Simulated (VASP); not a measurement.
VASP runs on PtCl2 (space group Pnnm) share one base input (LDA (Ceperley-Alder, Perdew-Zunger), plane waves, VASP's LDA PAW potentials (set 64)) and change the settings named in each case.

**INCAR**
```
# general
SYSTEM   =  PtCl2
PREC     =  Accurate
ENCUT    =  300   # plane-wave cut-off (eV)
LREAL    =  F   # projection in real space or not
LASPH    =  T   # aspherical one-centre terms

# electronic loop
EDIFF    =  1E-6   # SCF stop (eV)
NELM     =  100
ALGO     =  Normal
LMAXMIX  =  6   # l cut-off of mixed one-centre charges

# smearing
ISMEAR   =  -1   # Fermi-Dirac
SIGMA    =  0.02

# ions
ISIF     =  2   # forces and stress, cell fixed

# output
LWAVE    =  F
LCHARG   =  F
```

File POSCAR:
```
PtCl2
1
    3.7622800000     0.0000000000     0.0000000000
    0.0000000000    11.2088000000     0.0000000000
    0.0000000000     0.0000000000     3.4315700000
Pt Cl
2 4
Direct
  0.0000000000   0.0000000000   0.5000000000
  0.5000000000   0.5000000000   0.0000000000
  0.8889000000   0.8666500000   0.0000000000
  0.1111000000   0.1333500000   0.0000000000
  0.3889000000   0.6333500000   0.5000000000
  0.6111000000   0.3666500000   0.5000000000
```

KPOINTS:
```
kpoints
0
G
  6 2 7
0 0 0
```

POTCAR, in this order: Pt Cl (LDA.64 set). Program: vasp_std.

```csv
change,E(σ→0) (eV/atom),pressure (GPa)
base run,-4.2928,-4.55
"GGA = PS, POTCAR Pt Cl (PBE.64 set)",-3.9554,-2.36
"GGA_COMPAT = .FALSE., LNONCOLLINEAR = .TRUE., LSORBIT = .TRUE., MAGMOM = 0.0 0.0 0.0 0.0 0.0 0.0 0.0 0.0 0.0 0.0 0.0 0.0 0.0 0.0 0.0 0.0 0.0 0.0, program vasp_ncl",-4.4177,-4.14
KPOINTS 1×1×1 Γ-centred mesh,-3.8612,-3.14
```
 Energies of different potentials or functionals have different zeros. At this cut-off the stress carries a Pulay error, which pulls relaxed volumes low.

The structure comes from a computed database's PtCl2 entry; how it stands against other phases isn't given here. The cell was not relaxed at this level, and it may have been scaled.
